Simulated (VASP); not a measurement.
## Mn monolayer on Al(111): relaxation and electronic structure

How does Mn monolayer on Al(111) behave as a surface?

Method: PBE, spin-polarised from a ferromagnetic start; plane waves and PAW (Al, Mn), in VASP 6.6.1.

## Step 1: The starting structure

The cell holds 10 atoms: 8 Al and 2 Mn. Cell: a = 5.728 Å, b = 2.864 Å, c = 26.353 Å, α = 90.0°, β = 90.0°, γ = 60.0°. Vacuum lies along c.

As a file:

```
Al Mn
1.0
     5.72756    0.00000    0.00000
     1.43189    2.48011    0.00000
     0.00000    0.00000   26.35307
Al Mn
8 2
Direct
  0.33333 0.66667 0.32254
  0.83333 0.66667 0.32254
  0.00000 0.00000 0.41127
  0.50000 0.00000 0.41127
  0.16667 0.33333 0.50000
  0.66667 0.33333 0.50000
  0.33333 0.66667 0.58873
  0.83333 0.66667 0.58873
  0.00000 0.00000 0.67746
  0.50000 0.00000 0.67746
```

## Step 2: Surface relaxation

All atoms relax at the fixed cell.

Contents of INCAR:

```
SYSTEM = MnAl4
PREC = Normal
ENCUT = 300
EDIFF = 1E-05
NELM = 120
ISMEAR = -1
SIGMA = 0.1
LREAL = .FALSE.
ALGO = Fast
GGA = PE
NBANDS = 39
ISPIN = 2
MAGMOM = 0 0 0 0 0 0 0 0 4 4
LASPH = .TRUE.
LMAXMIX = 4
LORBIT = 11
LWAVE = .FALSE.
LCHARG = .FALSE.
KPAR = 4
IBRION = 2
NSW = 40
ISIF = 2
EDIFFG = -0.03
POTIM = 0.4
MAXMIX = 40
IDIPOL = 3
LDIPOL = .TRUE.
DIPOL = 0.5 0.5 0.5
```

Contents of POSCAR:

```
MnAl4
1.0
    5.7275649276      0.0000000000      0.0000000000
    1.4318912319      2.4801083646      0.0000000000
    0.0000000000      0.0000000000     26.3530743609
Al Mn
8 2
Direct
    0.3333333300      0.6666666700      0.3225430128
    0.8333333300      0.6666666700      0.3225430128
    0.0000000000      0.0000000000      0.4112715064
    0.5000000000      0.0000000000      0.4112715064
    0.1666666700      0.3333333300      0.5000000000
    0.6666666700      0.3333333300      0.5000000000
    0.3333333300      0.6666666700      0.5887284936
    0.8333333300      0.6666666700      0.5887284936
    0.0000000000      0.0000000000      0.6774569872
    0.5000000000      0.0000000000      0.6774569872
```

Contents of KPOINTS:

```
Automatic mesh
0
Gamma
6 11 1
0 0 0
```

Potentials, in the order of the species: Al and Mn (PBE family, release 64).

Started as:

```console
$ mpirun -np 4 vasp_std
```

The program printed:

```text
[banner, memory and clock lines left out]
running    4 mpi-ranks, on    1 nodes
 distrk:  each k-point on    1 cores,    4 groups
 distr:  one band on    1 cores,    1 groups

 POSCAR found type information on POSCAR AlMn
 POSCAR found :  2 types and      10 ions
 LDA part: xc-table for (Slater+PW92), standard interpolation
|                                                                             |
|           W    W    AA    RRRRR   N    N  II  N    N   GGGG   !!!           |
|           W    W   A  A   R    R  NN   N  II  NN   N  G    G  !!!           |
|           W    W  A    A  R    R  N N  N  II  N N  N  G       !!!           |
|           W WW W  AAAAAA  RRRRR   N  N N  II  N  N N  G  GGG   !            |
|           WW  WW  A    A  R   R   N   NN  II  N   NN  G    G                |
|           W    W  A    A  R    R  N    N  II  N    N   GGGG   !!!           |
|                                                                             |
|     Your reciprocal lattice and k-lattice belong to different lattice       |
|     classes:                                                                |
|                                                                             |
|        The reciprocal lattice is simple orthorhombic,                       |
|        whereas your k-lattice is simple monoclinic.                         |
|                                                                             |
|     Results are often still useful ...                                      |
|                                                                             |

 POSCAR, INCAR and KPOINTS ok, starting setup
 FFT: planning ... GRIDC
 FFT: planning ... GRID_SOFT
 FFT: planning ... GRID
 WAVECAR not read
 entering main loop
       N       E                     dE             d eps       ncg     rms          rms(c)
DAV:   1     0.108489520100E+03    0.10849E+03   -0.88329E+03  5304   0.487E+02
DAV:   2    -0.423172240653E+02   -0.15081E+03   -0.13604E+03  5707   0.137E+02
DAV:   3    -0.517774259940E+02   -0.94602E+01   -0.87758E+01  7097   0.381E+01
DAV:   4    -0.522195258764E+02   -0.44210E+00   -0.43750E+00  7887   0.975E+00
DAV:   5    -0.522363512861E+02   -0.16825E-01   -0.16814E-01  8138   0.163E+00    0.263E+01
RMM:   6    -0.385397166108E+03   -0.33316E+03   -0.31132E+02  6670   0.132E+02    0.142E+02
RMM:   7    -0.179172020345E+03    0.20623E+03   -0.74934E+01  5887   0.538E+01    0.801E+01
RMM:   8    -0.520860536502E+02    0.12709E+03   -0.24198E+01  5447   0.219E+01    0.288E+01
RMM:   9    -0.387233266280E+02    0.13363E+02   -0.73081E+00  5530   0.757E+00    0.149E+01
RMM:  10    -0.394878077549E+02   -0.76448E+00   -0.12014E+00  5621   0.489E+00    0.109E+01
RMM:  11    -0.419602081134E+02   -0.24724E+01   -0.68040E-01  5722   0.283E+00    0.970E+00
RMM:  12    -0.453924388543E+02   -0.34322E+01   -0.32932E+00  5819   0.314E+00    0.590E+00
RMM:  13    -0.452253660094E+02    0.16707E+00   -0.38705E-01  5646   0.206E+00    0.369E+00
RMM:  14    -0.451217094354E+02    0.10366E+00   -0.11733E-01  5674   0.162E+00    0.282E+00
RMM:  15    -0.449834349418E+02    0.13827E+00   -0.76990E-02  5628   0.762E-01    0.171E+00
RMM:  16    -0.449643051176E+02    0.19130E-01   -0.27155E-02  5642   0.511E-01    0.730E-01
RMM:  17    -0.449750621356E+02   -0.10757E-01   -0.10388E-02  5751   0.324E-01    0.486E-01
RMM:  18    -0.449964479323E+02   -0.21386E-01   -0.87096E-03  5543   0.255E-01    0.183E-01
RMM:  19    -0.450200158142E+02   -0.23568E-01   -0.37049E-03  5595   0.150E-01    0.108E-01
RMM:  20    -0.450384741424E+02   -0.18458E-01   -0.11188E-03  5294   0.999E-02    0.892E-02
RMM:  21    -0.450589686913E+02   -0.20495E-01   -0.14150E-03  5236   0.976E-02    0.902E-02
RMM:  22    -0.450635059206E+02   -0.45372E-02   -0.21285E-04  4967   0.582E-02    0.716E-02
RMM:  23    -0.450657071396E+02   -0.22012E-02   -0.17044E-04  4844   0.429E-02    0.715E-02
RMM:  24    -0.450667944088E+02   -0.10873E-02   -0.90341E-05  4644   0.275E-02    0.595E-02
RMM:  25    -0.450672641801E+02   -0.46977E-03   -0.34081E-05  4345   0.192E-02    0.335E-02
RMM:  26    -0.450677476157E+02   -0.48344E-03   -0.37559E-05  4264   0.162E-02    0.270E-02
RMM:  27    -0.450680674069E+02   -0.31979E-03   -0.30913E-05  4189   0.125E-02    0.175E-02
RMM:  28    -0.450682444778E+02   -0.17707E-03   -0.26356E-05  4145   0.103E-02    0.703E-03
RMM:  29    -0.450682871983E+02   -0.42720E-04   -0.81018E-06  3877   0.820E-03    0.543E-03
RMM:  30    -0.450683116275E+02   -0.24429E-04   -0.28730E-06  3623   0.569E-03    0.315E-03
RMM:  31    -0.450683298403E+02   -0.18213E-04   -0.11273E-06  3360   0.428E-03    0.347E-03
RMM:  32    -0.450683409610E+02   -0.11121E-04   -0.86960E-07  2965   0.294E-03    0.220E-03
RMM:  33    -0.450683401765E+02    0.78455E-06   -0.24281E-07  2759   0.270E-03
   1 F= -.45068340E+02 E0= -.44968635E+02  d E =-.450683E+02  mag=     8.0047
 curvature:   0.00 expect dE= 0.000E+00 dE for cont linesearch  0.000E+00
 trial: gam= 0.00000 g(F)=  0.482E-01 g(S)=  0.000E+00 ort = 0.000E+00 (trialstep = 0.100E+01)
 search vector abs. value=  0.482E-01
 bond charge predicted
       N       E                     dE             d eps       ncg     rms          rms(c)
DAV:   1    -0.450695889650E+02   -0.12480E-02   -0.32657E+00  6203   0.573E+00    0.179E+00
RMM:   2    -0.450570660068E+02    0.12523E-01   -0.14182E-01  5658   0.226E+00    0.216E+00
RMM:   3    -0.451037165473E+02   -0.46651E-01   -0.51861E-02  5456   0.149E+00    0.332E-01
RMM:   4    -0.451035515417E+02    0.16501E-03   -0.18045E-02  6448   0.530E-01    0.169E-01
RMM:   5    -0.451049683928E+02   -0.14169E-02   -0.16114E-03  6057   0.146E-01    0.153E-01
RMM:   6    -0.451049154881E+02    0.52905E-04   -0.34756E-04  6004   0.679E-02    0.167E-01
RMM:   7    -0.451049068532E+02    0.86349E-05   -0.76363E-05  5038   0.403E-02
   2 F= -.45104907E+02 E0= -.45003797E+02  d E =-.365667E-01  mag=     7.9415
[... from here on, the cycles between the ionic steps are left out ...]
   3 F= -.45195229E+02 E0= -.45089721E+02  d E =-.126889E+00  mag=     7.7319
   4 F= -.45203055E+02 E0= -.45096033E+02  d E =-.134715E+00  mag=     7.6152
   5 F= -.45203456E+02 E0= -.45096629E+02  d E =-.135116E+00  mag=     7.6343
   6 F= -.45215383E+02 E0= -.45108044E+02  d E =-.119269E-01  mag=     7.6057
   7 F= -.45224477E+02 E0= -.45116318E+02  d E =-.210208E-01  mag=     7.5527
   8 F= -.45224627E+02 E0= -.45116350E+02  d E =-.211710E-01  mag=     7.5441
   9 F= -.45230049E+02 E0= -.45121928E+02  d E =-.542246E-02  mag=     7.5638
  10 F= -.45232728E+02 E0= -.45124868E+02  d E =-.810068E-02  mag=     7.5868
  11 F= -.45232792E+02 E0= -.45124988E+02  d E =-.816485E-02  mag=     7.5912
  12 F= -.45236419E+02 E0= -.45128588E+02  d E =-.362764E-02  mag=     7.5853
  13 F= -.45238387E+02 E0= -.45130536E+02  d E =-.559525E-02  mag=     7.5796
  14 F= -.45238589E+02 E0= -.45130732E+02  d E =-.579748E-02  mag=     7.5774
  15 F= -.45241242E+02 E0= -.45133515E+02  d E =-.265306E-02  mag=     7.5779
  16 F= -.45245080E+02 E0= -.45137859E+02  d E =-.649038E-02  mag=     7.5813
  17 F= -.45245135E+02 E0= -.45137936E+02  d E =-.654616E-02  mag=     7.5782
  18 F= -.45245148E+02 E0= -.45137924E+02  d E =-.655905E-02  mag=     7.5776
 curvature:  -7.06 expect dE=-0.149E-02 dE for cont linesearch -0.144E-05
 trial: gam= 0.03494 g(F)=  0.211E-03 g(S)=  0.000E+00 ort = 0.300E-04 (trialstep = 0.305E+01)
 search vector abs. value=  0.218E-03
 bond charge predicted
       N       E                     dE             d eps       ncg     rms          rms(c)
DAV:   1    -0.452455343133E+02   -0.38828E-03   -0.12982E-02  5794   0.415E-01    0.924E-02
RMM:   2    -0.452445514043E+02    0.98291E-03   -0.75560E-04  5510   0.141E-01    0.397E-02
RMM:   3    -0.452450078680E+02   -0.45646E-03   -0.20560E-04  5900   0.739E-02    0.272E-02
RMM:   4    -0.452452663620E+02   -0.25849E-03   -0.73234E-05  4984   0.343E-02    0.351E-02
RMM:   5    -0.452453715814E+02   -0.10522E-03   -0.10533E-05  3854   0.192E-02    0.304E-02
RMM:   6    -0.452454448434E+02   -0.73262E-04   -0.40157E-06  3570   0.124E-02    0.222E-02
RMM:   7    -0.452454763605E+02   -0.31517E-04   -0.22042E-06  3492   0.833E-03    0.188E-02
RMM:   8    -0.452454782554E+02   -0.18949E-05   -0.12606E-06  3376   0.682E-03
  19 F= -.45245478E+02 E0= -.45138443E+02  d E =-.330045E-03  mag=     7.5893
 trial-energy change:   -0.000330  1 .order   -0.000328   -0.000645   -0.000011
 step:   3.0998(harm=  3.0998)  dis= 0.00383  next Energy=   -45.245476 (dE=-0.328E-03)
 reached required accuracy - stopping structural energy minimisation
```

Wall time 5.9 min (4 MPI ranks of AMD EPYC 9R45, shared host); peak memory 1.6 GiB; 23 min of CPU time.

Lines that name or quote the potential files are left out of all logs, and their timing lines are given in words.

From OUTCAR (step 2):

```text
ion  position               nearest neighbor table
   1  0.333  0.667  0.323-   3 2.86   2 2.86   2 2.86   2 2.86   2 2.86   4 2.86   4 2.86
   2  0.833  0.667  0.323-   4 2.86   1 2.86   1 2.86   1 2.86   1 2.86   3 2.86   3 2.86
   3  0.000  0.000  0.411-   1 2.86   6 2.86   4 2.86   4 2.86   4 2.86   4 2.86   2 2.86   5 2.86
                             2 2.86   5 2.86
   4  0.500  0.000  0.411-   2 2.86   5 2.86   3 2.86   3 2.86   3 2.86   3 2.86   6 2.86   1 2.86
                             1 2.86   6 2.86
   5  0.167  0.333  0.500-   4 2.86   7 2.86   7 2.86   6 2.86   6 2.86   6 2.86   6 2.86   3 2.86
                             3 2.86   8 2.86
   6  0.667  0.333  0.500-   3 2.86   8 2.86   8 2.86   5 2.86   5 2.86   5 2.86   5 2.86   4 2.86
                             4 2.86   7 2.86
   7  0.333  0.667  0.589-   5 2.86   9 2.86   5 2.86   8 2.86   8 2.86   8 2.86   8 2.86  10 2.86
                            10 2.86   6 2.86
   8  0.833  0.667  0.589-   6 2.86  10 2.86   6 2.86   7 2.86   7 2.86   7 2.86   7 2.86   9 2.86
                             9 2.86   5 2.86
   9  0.000  0.000  0.677-   7 2.86  10 2.86  10 2.86  10 2.86  10 2.86   8 2.86   8 2.86
  10  0.500  0.000  0.677-   8 2.86   9 2.86   9 2.86   9 2.86   9 2.86   7 2.86   7 2.86

  LATTYP: Found a simple orthorhombic cell.
 ALAT       =     2.8637824638
 B/A-ratio  =     1.7320508076
 C/A-ratio  =     9.2021914003

 Subroutine GETGRP returns: Found  2 space group operations
 (whereof  2 operations were pure point group operations)

The static configuration has the point symmetry C_1h.

 Found     34 irreducible k-points:

   k-points           NKPTS =     34   k-points in BZ     NKDIM =     34   number of bands    NBANDS=     39

   dimension x,y,z NGX =    24 NGY =   12 NGZ =  112
   dimension x,y,z NGXF=    48 NGYF=   24 NGZF=  224

   ENCUT  =  300.0 eV  22.05 Ry    4.70 a.u.   8.09  4.04 37.22*2*pi/ulx,y,z

   NELECT =      38.0000    total number of electrons

 k-points in reciprocal lattice and weights: Automatic mesh
   0.00000000  0.00000000  0.00000000       0.015
   0.16666667  0.00000000  0.00000000       0.030
   0.33333333  0.00000000  0.00000000       0.030
   0.50000000  0.00000000  0.00000000       0.015
   0.00000000  0.09090909  0.00000000       0.030
   0.16666667  0.09090909  0.00000000       0.030
   0.33333333  0.09090909  0.00000000       0.030
   0.50000000  0.09090909  0.00000000       0.030
  -0.33333333  0.09090909  0.00000000       0.030
[...]
-0.33333333  0.45454545  0.00000000       0.030
  -0.16666667  0.45454545  0.00000000       0.030

 dipolmoment           0.000000      0.000000     -0.004532 electrons x Angstroem

 average (electrostatic) potential at core
       1 -79.7239       2 -79.7239       3 -79.6229       4 -79.6229       5 -79.6098
       6 -79.6098       7 -79.3618       8 -79.3618       9 -48.6230      10 -48.6230

 E-fermi :   0.9978

 spin component 1
 k-point     1 :       0.0000    0.0000    0.0000
  band No.  band energies     occupation
    ...
     20      -0.6019      1.00000
     21      -0.3833      1.00000
     22       0.2186      0.99959
     23       0.3522      0.99843
     24       0.6197      0.97771
     25       1.1943      0.12286
     26       2.1604      0.00001
     27       3.1737      0.00000
     28       3.2223      0.00000
     29       4.4997      0.00000
    ...

 k-point     2 :       0.1667    0.0000    0.0000
  band No.  band energies     occupation
    ...
     20      -0.4928      1.00000
     21      -0.3292      1.00000
     22       0.1119      0.99986
     23       0.4972      0.99334
     24       0.8564      0.80427
     25       1.0810      0.30325
     26       2.5097      0.00000
     27       3.3486      0.00000
     28       3.3802      0.00000
     29       4.6619      0.00000
    ...

 k-point     3 :       0.3333    0.0000    0.0000
  band No.  band energies     occupation
    ...
     18      -0.7551      1.00000
     19      -0.6739      1.00000
     20      -0.1662      0.99999
     21      -0.1579      0.99999
     22       0.4653      0.99515
     23       1.2598      0.06782
     24       1.4514      0.01060
     25       1.8698      0.00016
     26       3.1312      0.00000
     27       3.6519      0.00000
    ...

 k-point     4 :       0.5000    0.0000    0.0000
  band No.  band energies     occupation
    ...
     18      -0.7540      1.00000
     19      -0.5176      1.00000
     20      -0.5176      1.00000
     21       0.4342      0.99644
     22       0.4342      0.99644
     23       2.1937      0.00001
     24       2.1937      0.00001
     25       3.3044      0.00000
     26       3.3044      0.00000
     27       4.2558      0.00000
    ...

 k-point     5 :       0.0000    0.0909    0.0000
  band No.  band energies     occupation
    ...
     20      -0.4724      1.00000
     21      -0.4627      1.00000
     22       0.2475      0.99945
     23       0.4750      0.99466
     24       0.8984      0.72982
     25       1.5133      0.00574
     26       2.2535      0.00000
     27       3.4099      0.00000
     28       3.5043      0.00000
     29       4.2162      0.00000
    ...

 k-point     6 :       0.1667    0.0909    0.0000
  band No.  band energies     occupation
    ...
     20      -0.4824      1.00000
     21      -0.4290      1.00000
     22       0.1351      0.99982
     23       0.5423      0.98959
     24       0.8785      0.76726
     25       1.5423      0.00430
     26       2.2070      0.00001
     27       3.3957      0.00000
     28       3.4957      0.00000
     29       4.1832      0.00000
    ...

  Total       -2.4729583     -2.5956970     -0.2006118     -0.1062949      0.0034611     -0.0059936
  in kB      -10.5841359    -11.1094514     -0.8586082     -0.4549366      0.0148132     -0.0256523
  external PRESSURE =      -7.5173985 kB  Pullay stress =       0.0000000 kB

  energy-cutoff  :      300.00
  volume of cell :      374.34
      direct lattice vectors                 reciprocal lattice vectors
     5.727564928  0.000000000  0.000000000     0.174594267 -0.100802047  0.000000000
     1.431891232  2.480108365  0.000000000     0.000000000  0.403208188  0.000000000
     0.000000000  0.000000000 26.353074361     0.000000000  0.000000000  0.037946237

 POSITION                                       TOTAL-FORCE (eV/Angst)
 -----------------------------------------------------------------------------------
      2.86098      1.65503      8.58225         0.000872     -0.000504     -0.005277
      5.72476      1.65503      8.58225         0.000872     -0.000504     -0.005277
      1.43449      2.47861     10.91979         0.000433     -0.000250      0.011267
      4.29827      2.47861     10.91979         0.000433     -0.000250      0.011267
      1.43709      0.82370     13.21807        -0.001218      0.000703      0.000606
      4.30087      0.82370     13.21807        -0.001218      0.000703      0.000606
      2.86199      1.65444     15.54276         0.000106     -0.000061     -0.000424
      5.72577      1.65444     15.54276         0.000106     -0.000061     -0.000424
      5.72437      0.00184     17.61982        -0.000194      0.000112     -0.006172
      2.86059      0.00184     17.61982        -0.000194      0.000112     -0.006172
 -----------------------------------------------------------------------------------
    total drift:                               -0.001325      0.000945     -0.000329

  FREE ENERGIE OF THE ION-ELECTRON SYSTEM (eV)
  ---------------------------------------------------
  free  energy   TOTEN  =       -45.2454782554 eV

  energy  without entropy=      -45.0314079126  energy(sigma->0) =      -45.13844308

 reached required accuracy - stopping structural energy minimisation

 vacuum level on the upper side and lower side of the slab         4.730         4.795

 total charge
# of ion       s       p       d       tot
------------------------------------------
    1        0.455   0.307   0.000   0.763
    2        0.455   0.307   0.000   0.763
    3        0.428   0.349   0.000   0.777
    4        0.428   0.349   0.000   0.777
    5        0.431   0.345   0.000   0.776
    6        0.431   0.345   0.000   0.776
    7        0.426   0.361   0.000   0.788
    8        0.426   0.361   0.000   0.788
    9        0.323   0.231   4.973   5.527
   10        0.323   0.231   4.973   5.527
--------------------------------------------------
tot          4.129   3.187   9.946  17.262

 magnetization (x)
# of ion       s       p       d       tot
------------------------------------------
    1        0.002   0.003   0.000   0.005
    2        0.002   0.003   0.000   0.005
    3        0.001   0.001   0.000   0.002
    4        0.001   0.001   0.000   0.002
    5       -0.001   0.002   0.000   0.001
    6       -0.001   0.002   0.000   0.001
    7       -0.011  -0.022   0.000  -0.033
    8       -0.011  -0.022   0.000  -0.033
    9        0.021   0.028   3.471   3.520
   10        0.021   0.028   3.471   3.520
--------------------------------------------------
tot          0.025   0.026   6.942   6.993

[... 6 further parts left out ...]
```

CONTCAR:

```
MnAl4
   1.00000000000000
     5.7275649275999996    0.0000000000000000    0.0000000000000000
     1.4318912318999999    2.4801083645999999    0.0000000000000000
     0.0000000000000000    0.0000000000000000   26.3530743608999991
  Al              Mn
     8     2
Direct
     0.3326800157360635    0.6673199842639365    0.3256641762781938
     0.8326800157360635    0.6673199842639365    0.3256641762781938
     0.0006038486177913    0.9993961513822087    0.4143649601440408
     0.5006038486177913    0.9993961513822087    0.4143649601440408
     0.1678772803241159    0.3321227196758841    0.5015759886427439
     0.6678772803241158    0.3321227196758841    0.5015759886427439
     0.3329159411304414    0.6670840588695585    0.5897891002816752
     0.8329159411304415    0.6670840588695585    0.5897891002816752
     0.9992562441915901    0.0007437558084100    0.6686057746533466
     0.4992562441915899    0.0007437558084100    0.6686057746533466
```

The magnetic state follows from one typed start and may not be the lowest. The data set Mn keeps the semicore shell frozen, which is cheaper and a little less accurate. The run keeps the 2 symmetry operations of its start, so it cannot find a distortion of lower symmetry.

(Continued in part 2 of 4.)

[Lines on the potential files, build, host, timing and source positions are cut from VASP's logs without a mark.]

[Logs are printed without paths, hosts, clocks, repeated set-up lines and the standing remarks that a program may print on its own settings, such as how far it seeks lower states.]

[Hosts, paths, dates, database ids (printed as entryN), source tags and the programs' standing remarks are cut or masked in the printed files.]

[In band tables of VASP the shares of atoms and orbitals are scaled to a sum of 1 inside the atoms' spheres.]

[Runs that stopped without an error message from VASP are left out.]
